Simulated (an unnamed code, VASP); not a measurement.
# TeWSe in two plane-wave programs, part 3 of 3

Wanted: the spread between two codes on one cell, functional and k mesh. The cell is taken from a series of runs on this material, whose earlier steps may have relaxed, scaled, displaced or heated it; both programs get it as it stands.

VASP 6.6.1 and the unnamed code.

So far: The structure; the unnamed code: zone-centre phonons, PBEsol, pair 1; VASP: zone-centre phonons, PBEsol, pair 1; Side by side.

**5. The unnamed code: zone-centre phonons, PBEsol, pair 2**

Level of this step: the unnamed code beside VASP: Kohn-Sham DFT, plane waves, PBEsol (unnamed code).

Second derivatives magnify differences that forces hide, and they need a tight electronic threshold.

The cell is taken from a series of runs on this material, whose earlier steps may have relaxed, scaled, displaced or heated it; both programs get it as it stands.

input.yaml

```yaml
crystal:
  lattice:
    - [3.4151433385, 0.0, 0.0]
    - [-1.7075716692, 2.9576008887, 0.0]
    - [0.0, 0.0, 30.4]
  atoms:
    - { symbol: W, position: [0.3333333333, 0.6666666667, 0.3305694087] }
    - { symbol: Se, position: [0.6666666667, 0.3333333333, 0.3834039729] }
    - { symbol: Te, position: [0.6666666667, 0.3333333333, 0.26957925] }
  periodic: [true, true, false]
kpoints:
  mp_grid: { grid: [9, 9, 1] }
hamiltonian:
  xc: pbesol
  pseudopotentials: { kind: paw, paw: { folder: soft_1 }, xc_functional: pbe }
scf:
  occupations: { method: fixed }
output:
  eigenvalues: true
phonons:
  method: dfpt
```

The run is started by

```console
$ dft run input.yaml --threads 4 --pin off --max-ram 16384MiB --backend cpu --events-out ev --progress --plain --runs-dir out
```

Numbers of over 12 decimals in the logs are rounded to 6 here.

What it wrote:

```text
[...]
Crystal: 3 atoms, lattice volume = 307.059 Å³
Basis set: ecut = 420 eV, 5981 PW (Γ), exchange–correlation on 48×48×432 points (8 copies of the dense FFT grid, shifted against one another)
Bands: 28, of which v1, the nominal top of the filled ones, is band 23 counted from 1 (22 counted from 0)
Symmetry: 6 space group operations
k-points: 25 of 81 (irreducible under 2 space group operations, time reversal used)
[...]
k-point 24: bands = [... 19 lower, -8.2166, -7.6279, -6.5174, -5.4941, -3.3752, -2.6912, -2.2579, -0.8451, ... 1 higher]
  ° read free of the cell's end (the report's vacuum.weakly_bound_levels)
[...]
ASR residual: 6.780e-5 → 0.000e0 eV/Å²; symmetrization residual: 4.013e-5 eV/Å²
  ASR residual per site (eV/Å²): 3.77e-5 6.78e-5 2.82e-5
  Γ frequencies (cm⁻¹): 0.00 0.00 0.00 139.63 139.63 202.48 224.42 224.42 280.34
[...]
[key lines of the parts left out:]
SCF converged after 14 iterations
Free energy (F): -22584.268850 eV
Fermi energy:    -5.028153 eV
```

Wall time 48 s (4 threads of Arm Neoverse V1, shared host); peak memory 1.2 GiB.

**6. VASP: zone-centre phonons, PBEsol, pair 2**

The same cell, functional and mesh now go to VASP, with its own data sets.

INCAR

```
SYSTEM = TeWSe
PREC = Accurate
ENCUT = 600
EDIFF = 1E-08
NELM = 120
ISMEAR = 0
SIGMA = 0.01
LREAL = .FALSE.
ALGO = Normal
GGA = PS
NBANDS = 15
LASPH = .TRUE.
LORBIT = 11
LWAVE = .FALSE.
LCHARG = .FALSE.
ISIF = 2
IBRION = 8
GGA_COMPAT = .FALSE.
EFERMI = MIDGAP
NELMDL = -8
KPAR = 2
```

POSCAR

```
TeWSe
1.0
    3.4151433385      0.0000000000      0.0000000000
   -1.7075716692      2.9576008887      0.0000000000
    0.0000000000      0.0000000000     30.4000000000
W Se Te
1 1 1
Direct
    0.3333333333      0.6666666667      0.3305694087
    0.6666666666      0.3333333334      0.3834039729
    0.6666666666      0.3333333334      0.2695792500
```

KPOINTS

```
Automatic mesh
0
Gamma
9 9 1
0 0 0
```

Potentials, in the order of the species: W, Se and Te (PBE family, release 64).

The run is started by

```console
$ mpirun -np 2 vasp_std
```

What it wrote:

```text
[banner, memory and clock lines left out]
running    2 mpi-ranks, on    1 nodes
[...]
[... a notice as in an earlier step ...]

 LDA part: xc-table for (Slater+PW92), standard interpolation
 POSCAR, INCAR and KPOINTS ok, starting setup
[...]
entering main loop
       N       E                     dE             d eps       ncg     rms          rms(c)
DAV:   1     0.132570050062E+03    0.13257E+03   -0.57272E+03   360   0.919E+02
DAV:   2    -0.619023067915E+01   -0.13876E+03   -0.12965E+03   635   0.154E+02
DAV:   3    -0.226338479369E+02   -0.16444E+02   -0.16276E+02   514   0.654E+01
DAV:   4    -0.230326971354E+02   -0.39885E+00   -0.39796E+00   474   0.131E+01
[...]
DAV:  29    -0.221016806982E+02   -0.81648E-07   -0.21519E-10   383   0.154E-04    0.862E-05
DAV:  30    -0.221016807564E+02   -0.58258E-07    0.18380E-10   306   0.894E-05    0.109E-04
DAV:  31    -0.221016807615E+02   -0.50363E-08    0.68317E-10   362   0.341E-05
   1 F= -.22101681E+02 E0= -.22101681E+02  d E =0.000000E+00
[...]
RMM:  10    -0.359636342995E-01    0.37411E-07   -0.16952E-08  2272   0.135E-05    0.104E-05
RMM:  11    -0.359636210933E-01    0.13206E-07   -0.92851E-09  2259   0.552E-06    0.453E-06
RMM:  12    -0.359636184480E-01    0.26453E-08   -0.80744E-09  2002   0.293E-06    0.153E-06
 first order change of Fermi-energy   0.24555E-04
 force on displaced ion       3 direction 1 :  -7.325  -0.000  -0.001
 Linear response progress:
  Degree of freedom:   6/  6
       N       E                     dE             d eps       ncg     rms          rms(c)
RMM:   1    -0.903075359715E-01   -0.90308E-01    0.50745E-02   849   0.110E+00
RMM:   2    -0.893982641827E-01    0.90927E-03   -0.22983E-03   579   0.294E-01    0.217E-01
RMM:   3    -0.892122381780E-01    0.18603E-03   -0.51357E-04   594   0.127E-01    0.187E-01
RMM:   4    -0.891901218516E-01    0.22116E-04   -0.19718E-04   609   0.619E-02    0.820E-02
[...]
RMM:  14    -0.892087486862E-01   -0.19905E-07   -0.33487E-07   693   0.144E-04    0.319E-05
RMM:  15    -0.892087774247E-01   -0.28738E-07    0.14031E-08   701   0.883E-05    0.161E-05
RMM:  16    -0.892087727144E-01    0.47102E-08   -0.74299E-08   693   0.577E-05    0.788E-06
 first order change of Fermi-energy  -0.10976E+01
 force on displaced ion       3 direction 3 :  -0.000   0.000 -14.018
 Linear response finished
```

Hardware: 2 MPI ranks of Intel Xeon 6975P-C (Granite Rapids), shared host.

OUTCAR, selected parts (step 6):

```text
  Total       -0.9179084     -0.9179084     -0.1284389     -0.0000000      0.0000000     -0.0000000
  in kB       -4.7894740     -4.7894740     -0.6701704     -0.0000000      0.0000000     -0.0000000
  external PRESSURE =      -3.4163728 kB  Pullay stress =       0.0000000 kB

 POSITION                                       TOTAL-FORCE (eV/Angst)
 -----------------------------------------------------------------------------------
     -0.00000      1.97173     10.04931         0.000000     -0.000000     -0.011983
      1.70757      0.98587     11.65548        -0.000000      0.000000     -0.029032
      1.70757      0.98587      8.19521        -0.000000     -0.000000      0.041015
 -----------------------------------------------------------------------------------
    total drift:                                0.000000     -0.000000      0.000118

[... 2 further parts left out ...]
```

**7. Comparison**

What differs besides the data sets and the points named for the pairs above, as far as they apply: the data sets hold 46 valence electrons in the unnamed code (on its PAW soft_1 files) and 18 in VASP. Total energies have different zeros and are not compared.

Both answers:

| quantity | unnamed code | VASP | difference |
| --- | --- | --- | --- |
| optical mode 1 to 2 (cm⁻¹) | 139.6 | 139.6 | +0.05 % |
| optical mode 3 (cm⁻¹) | 202.5 | 203.7 | -0.58 % |
| optical mode 4 to 5 (cm⁻¹) | 224.4 | 224.6 | -0.09 % |
| optical mode 6 (cm⁻¹) | 280.3 | 280.9 | -0.18 % |

Modes are paired by rising frequency, not by their patterns, so a pair may set unlike modes beside each other; they are those without the splitting of longitudinal modes. Where the cell holds vacuum, a pressure given here is an average over it and none of the material.

**8. The unnamed code: zone-centre phonons, PBEsol, pair 3**

Second derivatives magnify differences that forces hide, and they need a tight electronic threshold.

The cell is taken from a series of runs on this material, whose earlier steps may have relaxed, scaled, displaced or heated it; both programs get it as it stands.

input.yaml, the sections that differ from step 5:

```yaml
crystal:
  lattice:
    - [3.4489566389, 0.0, 0.0]
    - [-1.7244783194, 2.9283177116, 0.0]
    - [0.0, 0.0, 30.4]
  atoms:
    - { symbol: W, position: [0.332308491, 0.6646169819, 0.3305702595] }
    - { symbol: Se, position: [0.667208224, 0.334416448, 0.3834002128] }
    - { symbol: Te, position: [0.6671499517, 0.3342999034, 0.2695821593] }
  periodic: [true, true, false]
# kpoints, hamiltonian, scf, output, phonons: as in step 5
```

The run is started by

```console
$ dft run input.yaml --threads 4 --pin off --max-ram 16384MiB --backend cpu --events-out ev --progress --plain --runs-dir out
```

What it wrote:

```text
[...]
Crystal: 3 atoms, lattice volume = 307.029 Å³
Basis set: ecut = 420 eV, 5997 PW (Γ), exchange–correlation on 48×48×432 points (8 copies of the dense FFT grid, shifted against one another)
Bands: 28, of which v1, the nominal top of the filled ones, is band 23 counted from 1 (22 counted from 0)
Symmetry: 2 space group operations
k-points: 25 of 81 (time reversal used)
[...]
k-point 24: bands = [... 19 lower, -8.1965, -7.6779, -6.5430, -5.4398, -3.3522, -2.8171, -2.2155, -0.8747, ... 1 higher]
  ° read free of the cell's end (the report's vacuum.weakly_bound_levels)
[...]
ASR residual: 7.723e-5 → 0.000e0 eV/Å²; symmetrization residual: 5.467e-5 eV/Å²
  ASR residual per site (eV/Å²): 7.72e-5 4.46e-5 5.69e-5
  Γ frequencies (cm⁻¹): 0.00 0.00 0.00 139.16 140.03 202.36 223.00 225.80 280.34
[...]
[key lines of the parts left out:]
SCF converged after 14 iterations
Free energy (F): -22584.263557 eV
Fermi energy:    -5.026286 eV
```

Elapsed: 63 s, on 4 threads of Arm Neoverse V1, shared host; peak memory 1.2 GiB.

**9. VASP: zone-centre phonons, PBEsol, pair 3**

The same cell, functional and mesh now go to VASP, with its own data sets.

INCAR is that of step 6.

POSCAR

```
TeWSe
1.0
    3.4489566389      0.0000000000      0.0000000000
   -1.7244783194      2.9283177116      0.0000000000
    0.0000000000      0.0000000000     30.4000000000
W Se Te
1 1 1
Direct
    0.3323084910      0.6646169819      0.3305702595
    0.6672082240      0.3344164480      0.3834002128
    0.6671499518      0.3342999034      0.2695821593
```

KPOINTS is that of step 6.

The run is started by

```console
$ mpirun -np 2 vasp_std
```

What it wrote:

```text
[... set-up lines as in an earlier step ...]
 entering main loop
       N       E                     dE             d eps       ncg     rms          rms(c)
DAV:   1     0.133189381867E+03    0.13319E+03   -0.57686E+03   750   0.924E+02
DAV:   2    -0.640051174349E+01   -0.13959E+03   -0.13041E+03  1317   0.150E+02
DAV:   3    -0.226222899395E+02   -0.16222E+02   -0.16083E+02  1072   0.649E+01
DAV:   4    -0.230286441749E+02   -0.40635E+00   -0.40481E+00  1000   0.131E+01
[...]
DAV:  29    -0.220964264714E+02   -0.73008E-07   -0.14096E-10   837   0.151E-04    0.762E-05
DAV:  30    -0.220964265293E+02   -0.57858E-07    0.16489E-10   662   0.936E-05    0.135E-04
DAV:  31    -0.220964265365E+02   -0.72096E-08    0.65611E-10   767   0.373E-05
   1 F= -.22096427E+02 E0= -.22096427E+02  d E =0.000000E+00
 Linear response reoptimize wavefunctions to high precision
DAV:   1    -0.220964265433E+02   -0.67753E-08    0.68915E-10   641   0.287E-05
DAV:   2    -0.220964265432E+02    0.41837E-10    0.73174E-10   809   0.137E-05
 Linear response DOF=           9
 Linear response progress:
[...]
RMM:  10    -0.356785514481E-01    0.82890E-07    0.35963E-09  1390   0.225E-05    0.219E-05
RMM:  11    -0.356785188221E-01    0.32626E-07    0.21301E-09  1353   0.906E-06    0.582E-06
RMM:  12    -0.356785137260E-01    0.50961E-08   -0.56386E-09  1278   0.363E-06    0.207E-06
 first order change of Fermi-energy   0.10214E-02
 force on displaced ion       3 direction 2 :  -0.000  -7.376   0.212
 Linear response progress:
  Degree of freedom:   9/  9
       N       E                     dE             d eps       ncg     rms          rms(c)
RMM:   1    -0.903444352694E-01   -0.90344E-01    0.50371E-02  1809   0.110E+00
RMM:   2    -0.894110307898E-01    0.93340E-03   -0.23102E-03  1214   0.296E-01    0.217E-01
RMM:   3    -0.892255268420E-01    0.18550E-03   -0.51242E-04  1232   0.127E-01    0.187E-01
RMM:   4    -0.892038460869E-01    0.21681E-04   -0.19790E-04  1276   0.619E-02    0.822E-02
[...]
RMM:  14    -0.892225246376E-01   -0.17887E-07    0.25736E-07  1473   0.149E-04    0.326E-05
RMM:  15    -0.892225535272E-01   -0.28890E-07    0.84434E-08  1481   0.911E-05    0.163E-05
RMM:  16    -0.892225455200E-01    0.80072E-08   -0.15666E-08  1469   0.619E-05    0.849E-06
 first order change of Fermi-energy  -0.10961E+01
 force on displaced ion       3 direction 3 :   0.000   0.210 -14.013
 Linear response finished
```

From OUTCAR (step 9):

```text
  Total       -1.4312657     -0.3611994     -0.1283459     -0.0000000      0.0009588      0.0000000
  in kB       -7.4688087     -1.8848554     -0.6697507     -0.0000000      0.0050035      0.0000000
  external PRESSURE =      -3.3411383 kB  Pullay stress =       0.0000000 kB

 POSITION                                       TOTAL-FORCE (eV/Angst)
 -----------------------------------------------------------------------------------
      0.00000      1.94621     10.04934         0.000000      0.000634     -0.011926
      1.72448      0.97928     11.65537        -0.000000     -0.000115     -0.028928
      1.72448      0.97894      8.19530        -0.000000     -0.000519      0.040854
 -----------------------------------------------------------------------------------
    total drift:                               -0.000000      0.000119     -0.000185

[... 1 part as in an earlier step ...]

[... 1 further part left out ...]
```

**10. Differences**

What differs besides the data sets and the points named for the pairs above, as far as they apply: the data sets hold 46 valence electrons in the unnamed code (on its PAW soft_1 files) and 18 in VASP. Total energies have different zeros and are not compared.

Both answers:

| quantity | unnamed code | VASP | difference |
| --- | --- | --- | --- |
| optical mode 1 (cm⁻¹) | 139.2 | 139.1 | +0.04 % |
| optical mode 2 (cm⁻¹) | 140.0 | 140.0 | +0.05 % |
| optical mode 3 (cm⁻¹) | 202.4 | 203.5 | -0.57 % |
| optical mode 4 (cm⁻¹) | 223.0 | 223.2 | -0.09 % |
| optical mode 5 (cm⁻¹) | 225.8 | 226.0 | -0.09 % |
| optical mode 6 (cm⁻¹) | 280.3 | 280.8 | -0.18 % |

Modes are paired by rising frequency, not by their patterns, so a pair may set unlike modes beside each other; they are those without the splitting of longitudinal modes. Where the cell holds vacuum, a pressure given here is an average over it and none of the material.

**11. Outcome**

| Item | Value |
| --- | --- |
| r.m.s. difference of the optical zone-centre modes, each program's sorted by frequency (zone-centre phonons, PBEsol, pair 1) | 0.56 cm⁻¹ |
| difference in optical mode 3 (zone-centre phonons, PBEsol, pair 1) | -0.6 % |
| r.m.s. difference of the optical zone-centre modes, each program's sorted by frequency (zone-centre phonons, PBEsol, pair 2) | 0.54 cm⁻¹ |
| difference in optical mode 3 (zone-centre phonons, PBEsol, pair 2) | -0.6 % |
| r.m.s. difference of the optical zone-centre modes, each program's sorted by frequency (zone-centre phonons, PBEsol, pair 3) | 0.53 cm⁻¹ |
| difference in optical mode 3 (zone-centre phonons, PBEsol, pair 3) | -0.6 % |

In words: The r.m.s. difference of the optical zone-centre modes, each program's sorted by frequency is 0.56 cm⁻¹ (zone-centre phonons, PBEsol, pair 1). The data sets hold unlike numbers of valence electrons (46 in the unnamed code and 18 in VASP), so part of the differences may come from the potentials. Among the rows given in per cent, the largest difference of the zone-centre phonons, PBEsol, pair 1 pair is in optical mode 3, -0.6 %. Among the rows given in per cent, the largest difference of the zone-centre phonons, PBEsol, pair 2 pair is in optical mode 3, -0.6 %. Among the rows given in per cent, the largest difference of the zone-centre phonons, PBEsol, pair 3 pair is in optical mode 3, -0.6 %. How closely two codes agree says nothing of how well the functional describes the real material.

[Lines on the potential files, build, host, timing and source positions are cut from VASP's logs without a mark.]

[Logs are printed without paths, hosts, clocks, repeated set-up lines and the standing remarks that a program may print on its own settings, such as how far it seeks lower states.]

[Hosts, paths, dates, database ids (printed as entryN), source tags and the programs' standing remarks are cut or masked in the printed files.]

[VASP runs that did not converge can be left out without a line of their own.]
